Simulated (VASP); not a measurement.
Method: PBEsol GGA, VASP's PBE PAW potentials (set 64) (plane waves; VASP).

VASP ran on this input.

**INCAR**
```
ALGO = Normal
EDIFF = 1E-6
EDIFFG = -0.02
ENCUT = 500
GGA = PS
IBRION = 2
ISIF = 3
ISMEAR = 1
LASPH = .TRUE.
LCHARG = .FALSE.
LMAXMIX = 4
LREAL = .FALSE.
LWAVE = .FALSE.
NELM = 100
NSW = 40
PREC = Accurate
PSTRESS = 450
SIGMA = 0.1
SYSTEM = Bi
```

File POSCAR:
```
Bi
1
    3.5848231982    -2.0688312391    -0.0676091805
    3.5848231982     2.0688312391    -0.0676091805
    2.4550059979     0.0000000000     3.3329474697
Bi
2
Direct
  0.2499666634   0.2499666634   0.2499666640
  0.7500333366   0.7500333366   0.7500333360
```

### KPOINTS
```
Automatic
0
Gamma
11 11 11
0 0 0
```

POTCAR, in this order: Bi_d (PBE.64 set). Program: vasp_std.

Energy and stress use the plane-wave basis of the starting cell. Unless said otherwise, spin-orbit coupling is left out, though it shifts the bands of the heavy elements here.

Problem. What does the run give for the energy per atom (σ→0), volume per atom, band gap (on the k-mesh)?

Solution. 
energy per atom (σ→0): -3.258 eV/atom
band gap (on the k-mesh): none (metal, semimetal or under 0.01 eV)
volume per atom: 23.26 Å³/atom

OSZICAR:
```
...
       N       E                     dE             d eps       ncg     rms          rms(c)
DAV:   1    -0.651643803932E+01    0.26553E-01   -0.45993E-02  6169   0.389E+00    0.218E-01
DAV:   2    -0.651501428154E+01    0.14238E-02   -0.25688E-03  6739   0.963E-01    0.895E-02
DAV:   3    -0.651474150198E+01    0.27278E-03   -0.11508E-03  7514   0.593E-01    0.948E-03
DAV:   4    -0.651474546535E+01   -0.39634E-05   -0.32047E-05  5701   0.647E-02    0.434E-03
DAV:   5    -0.651475024013E+01   -0.47748E-05   -0.90884E-06  6024   0.300E-02    0.301E-03
DAV:   6    -0.651475001231E+01    0.22782E-06   -0.40849E-07  2924   0.989E-03
   5 F= 0.65484714E+01 E0= 0.65481530E+01  d E =-.179781E+00
```

The crystal is Bi in a cell derived from the A7 structure, but under this pressure it is practically simple cubic (rhombohedral angle close to 60°, atoms at about 1/4 and 3/4 of the diagonal). Real bismuth is bcc at this pressure, so the phase is hypothetical here. This run relaxes it under an external pressure of 45 GPa. Symmetry was kept, so distortions that lower it aren't found.
